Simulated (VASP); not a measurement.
Calculation: PBE GGA, VASP's PBE PAW potentials (set 64) (plane waves; VASP 6.6.1).

The input files of a VASP run:

**INCAR**
```
GGA = PE
LASPH = .TRUE.   # aspherical one-centre terms
LREAL = .FALSE.   # projection in real space or not
ISIF = 2
EDIFF = 1E-7
LMAXMIX = 4
ISMEAR = 0   # Gaussian
SIGMA = 0.05   # width (eV)
ENCUT = 480
LCHARG = .FALSE.
LWAVE = .FALSE.
ALGO = Normal   # blocked Davidson
SYSTEM = InP
NELM = 100
PREC = Accurate
```

KPOINTS:
```
Automatic mesh
0
Gamma
8 8 8
0 0 0
```

POSCAR:
```
InP
1
    0.0000000000     2.9779739869     2.9779739869
    2.9928638568     0.0000000000     2.9779739869
    2.9928638568     2.9779739869     0.0000000000
In P
1 1
Direct
  0.0000000000   0.0000000000   0.0000000000
  0.2500000000   0.2500000000   0.2500000000
```

POTCAR, in this order: In_d P (PBE.64 set). Program: vasp_std.

Output of the run:

File OSZICAR:
```
       N       E                     dE             d eps       ncg     rms          rms(c)
DAV:   1     0.109330873347E+03    0.10933E+03   -0.82208E+03  1544   0.142E+03
DAV:   2    -0.908920845694E+00   -0.11024E+03   -0.10672E+03  1624   0.313E+02
DAV:   3    -0.858538143513E+01   -0.76765E+01   -0.76302E+01  1977   0.884E+01
DAV:   4    -0.879656629906E+01   -0.21118E+00   -0.21106E+00  1835   0.167E+01
DAV:   5    -0.880644504146E+01   -0.98787E-02   -0.98784E-02  2320   0.300E+00    0.522E+00
DAV:   6    -0.842727589390E+01    0.37917E+00   -0.75194E-01  2185   0.150E+01    0.322E+00
DAV:   7    -0.840484586033E+01    0.22430E-01   -0.18783E-01  2116   0.356E+00    0.120E+00
DAV:   8    -0.840527217689E+01   -0.42632E-03   -0.15339E-02  1969   0.179E+00    0.322E-01
DAV:   9    -0.840601764226E+01   -0.74547E-03   -0.23729E-03  1938   0.736E-01    0.187E-01
DAV:  10    -0.840605852774E+01   -0.40885E-04   -0.19999E-04  1930   0.120E-01    0.129E-01
DAV:  11    -0.840611918340E+01   -0.60656E-04   -0.52701E-05  1764   0.533E-02    0.401E-02
DAV:  12    -0.840613316629E+01   -0.13983E-04   -0.42119E-05  1771   0.111E-01    0.196E-02
DAV:  13    -0.840613335468E+01   -0.18839E-06   -0.20824E-06  1922   0.144E-02    0.168E-02
DAV:  14    -0.840613364475E+01   -0.29007E-06   -0.96188E-07  1694   0.101E-02    0.490E-03
DAV:  15    -0.840613376426E+01   -0.11951E-06   -0.89644E-08  1472   0.223E-03    0.279E-03
DAV:  16    -0.840613376130E+01    0.29545E-08   -0.15101E-08   897   0.224E-03
   1 F= -.84061338E+01 E0= -.84061338E+01  d E =-.606166E-11
```

**OUTCAR**
```
------------------------ aborting loop because EDIFF is reached ----------------------------------------
  FORCE on cell =-STRESS in cart. coord.  units (eV):
  Direction    XX          YY          ZZ          XY          YZ          ZX
  --------------------------------------------------------------------------------------
  Total       -0.1217941     -0.0529992     -0.0529992      0.0000000      0.0000000      0.0000000
  in kB       -3.6760221     -1.5996367     -1.5996367      0.0000000      0.0000000      0.0000000
  external PRESSURE =      -2.2917652 kB  Pullay stress =       0.0000000 kB
  volume of cell :       53.08
      direct lattice vectors                 reciprocal lattice vectors
     0.000000000  2.977973987  2.977973987    -0.167064064  0.167899385  0.167899385
     2.992863857  0.000000000  2.977973987     0.167064064 -0.167899385  0.167899385
     2.992863857  2.977973987  0.000000000     0.167064064  0.167899385 -0.167899385
  FREE ENERGIE OF THE ION-ELECTRON SYSTEM (eV)
  ---------------------------------------------------
  free  energy   TOTEN  =        -8.4061337613 eV

  energy  without entropy=       -8.4061337613  energy(sigma->0) =       -8.40613376
```
(Selected blocks of OUTCAR.)

The compound is InP in the zinc blende structure. This cell was strained or had an atom moved on purpose.
